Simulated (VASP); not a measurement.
Computed with HSE06 screened hybrid, VASP's PBE PAW potentials (set 64) (plane waves; VASP).

The input files of a VASP run:

**KPOINTS**
```
Automatic mesh
0
gamma
  1 1 1
0 0 0
```

INCAR:
```
SYSTEM = HCl
PREC = Normal
ENCUT = 450
EDIFF = 1E-5
NELM = 50
ALGO = Normal
LREAL = Auto
LASPH = .TRUE.
ISMEAR = 0
SIGMA = 0.05
GGA = PE
LWAVE = .FALSE.
LCHARG = .FALSE.
NELMIN = 4
SYMPREC = 1E-4
HFSCREEN = 0.2
AEXX = 0.25
LHFCALC = .TRUE.
PRECFOCK = Fast
ISYM = 3
ISIF = 0
LVHAR = .TRUE.
```

**POSCAR**
```
HCl
1
   12.0000000000     0.0000000000     0.0000000000
    0.0000000000    12.5000000000     0.0000000000
    0.0000000000     0.0000000000    13.0000000000
Cl H
1 1
Direct
  0.5000000000   0.5000000000   0.5494287501
  0.5000000000   0.5000000000   0.4505712499
```

POTCAR, in this order: Cl H (PBE.64 set). Program: vasp_gam. Read from the step before: WAVECAR.

Output

### OSZICAR
```
       N       E                     dE             d eps       ncg     rms          rms(c)
DAV:   1    -0.753579099067E+01   -0.75358E+01   -0.96579E-02    24   0.267E+00    0.597E-01
DAV:   2    -0.753629356636E+01   -0.50258E-03   -0.15524E-03    24   0.322E-01    0.527E-01
DAV:   3    -0.753605779416E+01    0.23577E-03   -0.13144E-04    24   0.765E-02    0.332E-01
DAV:   4    -0.753596338803E+01    0.94406E-04   -0.57249E-05    24   0.511E-02    0.199E-01
DAV:   5    -0.753592810122E+01    0.35287E-04   -0.14240E-05    16   0.279E-02    0.118E-01
DAV:   6    -0.753591607376E+01    0.12027E-04   -0.44067E-06    16   0.157E-02    0.705E-02
DAV:   7    -0.753591419930E+01    0.18745E-05   -0.17827E-06    16   0.100E-02
   1 F= -.75359142E+01 E0= -.75359142E+01  d E =-.419516E-15
```

### OUTCAR
```
------------------------ aborting loop because EDIFF is reached ----------------------------------------
  volume of cell :     1950.00
      direct lattice vectors                 reciprocal lattice vectors
    12.000000000  0.000000000  0.000000000     0.083333333  0.000000000  0.000000000
     0.000000000 12.500000000  0.000000000     0.000000000  0.080000000  0.000000000
     0.000000000  0.000000000 13.000000000     0.000000000  0.000000000  0.076923077
 POSITION                                       TOTAL-FORCE (eV/Angst)
 -----------------------------------------------------------------------------------
      6.00000      6.25000      7.14257         0.000000      0.000000     -0.349125
      6.00000      6.25000      5.85743         0.000000      0.000000      0.349125
 -----------------------------------------------------------------------------------
    total drift:                                0.000000     -0.000001      0.008557
  FREE ENERGIE OF THE ION-ELECTRON SYSTEM (eV)
  ---------------------------------------------------
  free  energy   TOTEN  =        -7.5359141993 eV

  energy  without entropy=       -7.5359141993  energy(sigma->0) =       -7.53591420

  exchange ACFDT corr.  =         0.00000000  see jH, gK, PRB 81, 115126
```
(Selected blocks of OUTCAR.)

The cell is a molecule in a box. The box is a fixed, chosen one; the H–Cl bond length comes from a PBE relaxation and wasn't relaxed again with HSE06, so forces remain.
